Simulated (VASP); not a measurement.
Computed with PBE GGA, VASP's PBE PAW potentials (set 64) (plane waves; VASP).

VASP ran on this input.

KPOINTS:
```
Automatic mesh
0
Gamma
6 6 3
0 0 0
```

### POSCAR
```
SnS2
1
    3.7098486897     0.0000000000     0.0000000000
   -1.8549243449     3.2128234139    -0.0000000000
    0.0000000000    -0.0000000000     6.3149757993
Sn S
1 2
Direct
  1.0000000000   0.0000000000   0.0000000000
  0.3333330000   0.6666670000   0.2334084620
  0.6666670000   0.3333330000   0.7665915380
```

### INCAR
```
# general
SYSTEM =SnS2
PREC   =Accurate
ENCUT  =480
LREAL  =.False.
LASPH  =.True.

# electronic loop
EDIFF  =1E-6
NELM   =100
ALGO   =Normal
LMAXMIX=4

# smearing
ISMEAR =0
SIGMA  =0.05

# functional
GGA    =PE

# ions
IBRION =2
NSW    =60
ISIF   =3
EDIFFG =-0.02

# output
LWAVE  =.False.
LCHARG =.False.
```

POTCAR, in this order: Sn S (PBE.64 set). Program: vasp_std.

Energy and stress use the plane-wave basis of the starting cell. Without a dispersion term in the relaxation, distances and binding between the weakly bound layers, chains or molecules are unreliable, and so is what depends on them.

Task: Predict the energy per atom (σ→0), volume per atom.

Result: 
```json
{
 "energy per atom (σ→0)": "-4.416 eV/atom",
 "volume_per_atom": "26.73 Å^3/atom"
}
```

**OSZICAR**
```
...
  16 F= -.13248335E+02 E0= -.13248335E+02  d E =-.138740E-03
       N       E                     dE             d eps       ncg     rms          rms(c)
DAV:   1    -0.132487701641E+02   -0.43542E-03   -0.17503E-02   408   0.809E-01    0.936E-02
DAV:   2    -0.132485546453E+02    0.21552E-03   -0.62673E-04   492   0.202E-01    0.490E-02
DAV:   3    -0.132484462796E+02    0.10837E-03   -0.17689E-04   472   0.832E-02    0.260E-02
DAV:   4    -0.132484294562E+02    0.16823E-04   -0.50287E-05   508   0.442E-02    0.111E-02
DAV:   5    -0.132484285035E+02    0.95268E-06   -0.21356E-06   328   0.129E-02
  17 F= -.13248429E+02 E0= -.13248429E+02  d E =-.939998E-04
```

The structure comes from a computed database's SnS2 entry (P-3m1); how it stands against other phases isn't given here. This run relaxes it. Symmetry was kept, so distortions that lower it aren't found. The start is the result of an earlier pass.
